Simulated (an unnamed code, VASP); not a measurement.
**Two plane-wave programs on SnGeH2**

Contents of INCAR:

```
ALGO     = Fast           # electronic algorithm
DIPOL    = 0.5 0.5 0.499
EDIFF    = 1E-6           # SCF threshold, eV
EDIFFG   = -0.01          # ionic threshold
ENCUT    = 520            # plane-wave cutoff, eV
GGA      = PE             # functional
IBRION   = 2              # ionic algorithm
IDIPOL   = 3            
ISIF     = 2              # what is computed and relaxed
ISMEAR   = 0              # smearing method
IVDW     = 12             # dispersion correction
LASPH    = T              # aspherical terms in the spheres
LCHARG   = F              # write CHGCAR
LDIPOL   = T            
LREAL    = F              # projectors in reciprocal space
LWAVE    = F              # write WAVECAR
NELM     = 100            # most SCF steps
NSW      = 60             # ionic steps
PREC     = Accurate       # precision mode
SIGMA    = 0.02           # smearing width, eV
```

KPOINTS

```
k-points
0
Gamma
  9 9 1
```

File POSCAR:

```
SnGeH2
1.0
    4.1908952354      0.0000000000      0.0000000000
   -2.0954476177      3.6294217384      0.0000000000
    0.0000000000      0.0000000000     32.0000000000
Ge Sn H
1 1 2
Direct
    0.3333333333      0.6666666667      0.5122234139
    0.6666666667      0.3333333333      0.4876396366
    0.3333333333      0.6666666667      0.5607365158
    0.6666666667      0.3333333333      0.4334629338
```

Input for the unnamed code:

```yaml
crystal:
  lattice:
    - [4.1908952354, 0.0, 0.0]
    - [-2.0954476177, 3.6294217384, 0.0]
    - [0.0, 0.0, 32.0]
  atoms:
    - { symbol: Ge, position: [0.3333333333, 0.6666666667, 0.5122234139] }
    - { symbol: Sn, position: [0.6666666667, 0.3333333333, 0.4876396366] }
    - { symbol: H, position: [0.3333333333, 0.6666666667, 0.5607365158] }
    - { symbol: H, position: [0.6666666667, 0.3333333333, 0.4334629338] }
  periodic: [true, true, false]
basis:
  ecutwfc: 420
kpoints:
  mp_grid: { grid: [9, 9, 1] }
  band_path:
    path:
      - [0, 0, 0]
      - [0.5, 0, 0]
      - [0.333333333333, 0.333333333333, 0]
      - [0, 0, 0]
    npoints: 8
hamiltonian:
  xc: pbe
  dispersion: d3bj
scf:
  occupations: { method: gaussian, width: 0.02 }
output:
  forces: true
  stress: true
  eigenvalues: true
relax:
  adjacent_minimum: "off"
  f_tol: 0.01
  max_steps: 40
```

Change from the starting cell: biaxial strain -0.040, atoms relaxed.

Alike in both runs: task relaxation of the atoms; functional PBE; dispersion D3(BJ); k mesh 9 × 9 × 1; occupations gaussian, width 0.02 eV; no spin polarisation.

|  | VASP | unnamed code |
| --- | --- | --- |
| version | VASP 6.6.1 | unnamed code |
| potentials or method | VASP PAW PBE potentials, release 64 (Ge_d, Sn_d, H) | scalar-relativistic, plane waves, PAW |
| plane-wave cutoff (eV) | 520 | 420 |
| valence electrons in the cell | 30 | 30 |

VASP gave:

```
gap on the k mesh at the Fermi level, each at its own relaxed structure (eV) : 1.25
energy change over the relaxation (meV/atom)                                 : -6
```

**Question.** Estimate the unnamed code's values.

**Answer.** gap on the k mesh at the Fermi level, each at its own relaxed structure (eV): 1.24; energy change over the relaxation (meV/atom): -6.

The unnamed code warned: «stress_scf_threshold_loose».

Caveats: spin-orbit coupling is left out, which moves the levels of the heavy elements.
